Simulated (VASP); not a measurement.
# Dy in VASP: single point with PBE

Aim: the single point of Dy with PBE.

Program: VASP 6.6.1. These are calculated values, not measurements. Logs are shortened: lines on timing, memory, paths and dates and some standing lists are left out, and cuts for length are marked.

**1. The cell of the first run**

The cell holds a cluster in a box, 1 atom: a = 10.000 Å, b = 10.000 Å, c = 10.000 Å, α = 90.00°, β = 90.00°, γ = 90.00°.

**2. Single point, PBE**

Contents of INCAR:

```
SYSTEM = Dy
PREC = Accurate ; ENCUT = 520
EDIFF = 1E-6 ; ISMEAR = -1
SIGMA = 0.1 ; LREAL = .False.
LASPH = .True. ; NELM = 200
ALGO = Normal ; ISIF = 2
LWAVE = .False. ; LCHARG = .True.
GGA = PE ; LELF = .True.
LVHAR = .True. ; NBANDS = 16
GGA_COMPAT = .False. ; LMAXMIX = 6
```

Contents of KPOINTS:

```
Automatic mesh
0
Gamma
  1 1 1
  0 0 0
```

Contents of POSCAR:

```
Dy
1.0
   10.0000000000      0.0000000000      0.0000000000
    0.0000000000     10.0000000000      0.0000000000
    0.0000000000      0.0000000000     10.0000000000
Dy
1
Direct
    0.5100000000      0.5200000000      0.4900000000
```

Potentials or basis: VASP PAW PBE potentials, release 64 (Dy).

Started as:

```sh
$ cat potpaw_PBE.64/Dy/POTCAR > POTCAR
$ mpirun -np 1 vasp_gam > vasp.out
```

OUTCAR:

```text
SYSTEM = Dy
   PREC = Accurate
   ENCUT = 520
   EDIFF = 1E-6
   ISMEAR = -1
   LREAL = .False.
   LASPH = .True.
   NELM = 200
   ISIF = 2
   GGA = PE

 ion  position               nearest neighbor table
   1  0.510  0.520  0.490-

  LATTYP: Found a simple cubic cell.
 ALAT       =    10.0000000000

  Lattice vectors:

 A1 = (  10.0000000000,   0.0000000000,   0.0000000000)
 A2 = (   0.0000000000,  10.0000000000,   0.0000000000)
 A3 = (   0.0000000000,   0.0000000000,  10.0000000000)

Analysis of symmetry for initial positions (statically):
=====================================================================
 Subroutine PRICEL returns:
 Original cell was already a primitive cell.

 Routine SETGRP: Setting up the symmetry group for a
 simple cubic supercell.

 Subroutine GETGRP returns: Found 48 space group operations
 (whereof  2 operations were pure point group operations)
 out of a pool of 48 trial point group operations.

The static configuration has the point symmetry C_1h.
 The point group associated with its full space group is O_h .

Analysis of symmetry for dynamics (positions and initial velocities):
=====================================================================
 Subroutine PRICEL returns:
 Original cell was already a primitive cell.

 Routine SETGRP: Setting up the symmetry group for a
 simple cubic supercell.

 Subroutine GETGRP returns: Found 48 space group operations
 (whereof  2 operations were pure point group operations)
 out of a pool of 48 trial point group operations.

The dynamic configuration has the point symmetry C_1h.
 The point group associated with its full space group is O_h .

 Subroutine INISYM returns: Found 48 space group operations
 (whereof  2 operations are pure point group operations),
 and found     1 'primitive' translations

----------------------------------------------------------------------------------------

                                     Primitive cell

  volume of cell :    1000.0000

  direct lattice vectors                    reciprocal lattice vectors
    10.000000000  0.000000000  0.000000000     0.100000000  0.000000000  0.000000000
     0.000000000 10.000000000  0.000000000     0.000000000  0.100000000  0.000000000
     0.000000000  0.000000000 10.000000000     0.000000000  0.000000000  0.100000000

  length of vectors
    10.000000000 10.000000000 10.000000000     0.100000000  0.100000000  0.100000000

  position of ions in fractional coordinates (direct lattice)
     0.510000000  0.520000000  0.490000000

  ion indices of the primitive-cell ions
   primitive index   ion index
                 1           1

----------------------------------------------------------------------------------------

 KPOINTS: Automatic mesh

Automatic generation of k-mesh.
 Grid dimensions read from file:
 generate k-points for:    1    1    1

 Generating k-lattice:

  Cartesian coordinates                     Fractional coordinates (reciprocal lattice)
     0.100000000  0.000000000  0.000000000     1.000000000  0.000000000  0.000000000
     0.000000000  0.100000000  0.000000000     0.000000000  1.000000000  0.000000000
     0.000000000  0.000000000  0.100000000     0.000000000  0.000000000  1.000000000

  Length of vectors
     0.100000000  0.100000000  0.100000000

  Shift w.r.t. Gamma in fractional coordinates (k-lattice)
     0.000000000  0.000000000  0.000000000

 Subroutine IBZKPT returns following result:
 ===========================================

 Found      1 irreducible k-points:

 Following reciprocal coordinates:
            Coordinates               Weight
  0.000000  0.000000  0.000000      1.000000
   k-points           NKPTS =      1   k-points in BZ     NKDIM =      1   number of bands    NBANDS=     16
   number of dos      NEDOS =    301   number of ions     NIONS =      1
   total plane-waves  NPLWV = 512000
   dimension x,y,z NGX =    80 NGY =   80 NGZ =   80
   dimension x,y,z NGXF=   160 NGYF=  160 NGZF=  160
   ions per type =               1
   NGX,Y,Z   is equivalent  to a cutoff of  13.30, 13.30, 13.30 a.u.
   NGXF,Y,Z  is equivalent  to a cutoff of  26.60, 26.60, 26.60 a.u.
 SYSTEM =  Dy
   PREC   = accura    normal or accurate (medium, high low for compatibility)
   ISTART =      0    job   : 0-new  1-cont  2-samecut
   ICHARG =      2    charge: 1-file 2-atom 10-const
   ISPIN  =      1    spin polarized calculation?
   LNONCOLLINEAR =      F non collinear calculations
   LSORBIT =      F    spin-orbit coupling
   LASPH  =      T    aspherical Exc in radial PAW
   ENCUT  =  520.0 eV  38.22 Ry    6.18 a.u.  18.59 18.59 18.59*2*pi/ulx,y,z
   NELM   =    200;   NELMIN=  2; NELMDL= -5     # of ELM steps
   EDIFF  = 0.1E-05   stopping-criterion for ELM
   LREAL  =      F    real-space projection
   EDIFFG = 0.1E-04   stopping-criterion for IOM
   NSW    =      0    number of steps for IOM
   IBRION =     -1    ionic relax: 0-MD 1-quasi-New 2-CG
   NFREE  =      0    steps in history (QN), initial steepest desc. (CG)
   ISIF   =      2    stress and relaxation
   ISYM   =      2    0-nonsym 1-usesym 2-fastsym
   POTIM  = 0.5000    time-step for ionic-motion
   TEBEG  =    0.0;   TEEND  =   0.0 temperature during run
   PSTRESS=    0.0 pullay stress
   NELECT =      20.0000    total number of electrons
   NUPDOWN=      -1.0000    fix difference up-down
   EMIN   =  10.00;   EMAX   =-10.00  energy-range for DOS
   EFERMI =   0.00;   METHOD = LEGACY
   ISMEAR =    -1;   SIGMA  =   0.10  broadening in eV -4-tet -1-fermi 0-gaus
   EFERMI_NEDOS =   21; number of points for ismear=-14 and -15
   IALGO  =     38    algorithm
   IMIX   =      4    mixing-type and parameters
     AMIX     =   0.40;   BMIX     =  1.00
     AMIX_MAG =   1.60;   BMIX_MAG =  1.00
  volume/ion in A,a.u.               =    1000.00      6748.33
  Fermi-wavevector in a.u.,A,eV,Ry     =   0.444377  0.839751  2.686754  0.197471
  Thomas-Fermi vector in A             =   1.421444
   LORBIT       =      0    0 simple, 1 ext, 2 COOP (PROOUT), +10 PAW based schemes
   GGA     = PE    functional components
   LHFCALC =     F    Hartree Fock is set to
   AEXX    =    0.0000 exact exchange contribution
   IVDW    =     0    specifies the selected vdW correction
   LEPSILON=     F    determine dielectric tensor
   LRPA    =     F    only Hartree local field effects (RPA)
 non-spin polarized calculation
  energy-cutoff  :      520.00
  volume of cell :     1000.00
 maximum number of plane-waves:     13481
 NGX is ok and might be reduce to    80
   NGX = 37   NGY = 37   NGZ = 37

 number of electron      20.0000000 magnetization

 Free energy of the ion-electron system (eV)
  ---------------------------------------------------
  ext. energy  EPLUGINS =         0.00000000
  ---------------------------------------------------
  free energy    TOTEN  =        -2.41847911 eV

  energy without entropy =       -1.58046410  energy(sigma->0) =       -1.99947161

 E-fermi :  -2.7100     XC(G=0):  -1.5260

 val. band max:       -2.8016075440   @ k =   0.0000   0.0000   0.0000
 cond. band min:      -1.0052873661   @ k =   0.0000   0.0000   0.0000
 fundamental gap:      1.7963201778
 Fermi energy:        -2.7099739513

 k-point     1 :       0.0000    0.0000    0.0000
  band No.  band energies     occupation
      1     -48.7579      2.00000
      2     -25.1793      2.00000
      3     -25.1793      2.00000
      4     -25.1793      2.00000
      5      -3.5345      1.99948
      6      -2.8016      1.42871
      7      -2.8016      1.42871
      8      -2.8016      1.42871
      9      -2.8016      1.42860
     10      -2.8016      1.42860
     11      -2.8016      1.42860
     12      -2.8016      1.42859
     13      -1.0053      0.00000
     14      -1.0053      0.00000
     15      -0.9365      0.00000
     16      -0.9365      0.00000

------------------------ aborting loop because EDIFF is reached ----------------------------------------

  FORCE on cell =-STRESS in cart. coord.  units (eV):
  Direction    XX          YY          ZZ          XY          YZ          ZX
  --------------------------------------------------------------------------------------
  -------------------------------------------------------------------------------------
  Total       -0.1232608     -0.1232608     -0.1232608     -0.0000000     -0.0000000     -0.0000000
  in kB       -0.1974856     -0.1974856     -0.1974856     -0.0000000     -0.0000000     -0.0000000
  external PRESSURE =      -0.1974856 kB  Pullay stress =       0.0000000 kB

 VOLUME and BASIS-vectors are now :
 -----------------------------------------------------------------------------
  energy-cutoff  :      520.00
  volume of cell :     1000.00
      direct lattice vectors                 reciprocal lattice vectors
    10.000000000  0.000000000  0.000000000     0.100000000  0.000000000  0.000000000
     0.000000000 10.000000000  0.000000000     0.000000000  0.100000000  0.000000000
     0.000000000  0.000000000 10.000000000     0.000000000  0.000000000  0.100000000

 POSITION                                       TOTAL-FORCE (eV/Angst)
 -----------------------------------------------------------------------------------
      5.10000      5.20000      4.90000        -0.000000      0.000000      0.000000
 -----------------------------------------------------------------------------------
    total drift:                               -0.000047      0.000047      0.000048

  FREE ENERGIE OF THE ION-ELECTRON SYSTEM (eV)
  ---------------------------------------------------
  free  energy   TOTEN  =        -2.4184791123 eV

  energy  without entropy=       -1.5804641017  energy(sigma->0) =       -1.99947161
```

Run time: 4.4 min. Hardware: 1 thread of AMD EPYC 7R43 (Zen 3), shared host; peak memory 0.86 GiB.

Results:

| Item | Value |
| --- | --- |
| Free energy | -2.4185 eV |
| Gap between the frontier levels | zero (filled and empty bands touch) |

Caveat: spin-orbit coupling is left out, which moves the levels of the heavy elements; semilocal functionals describe open f shells poorly, which spoils levels, moments and volumes. Spin polarisation is off, so any magnetic state and its effect on volume and gap are missing.
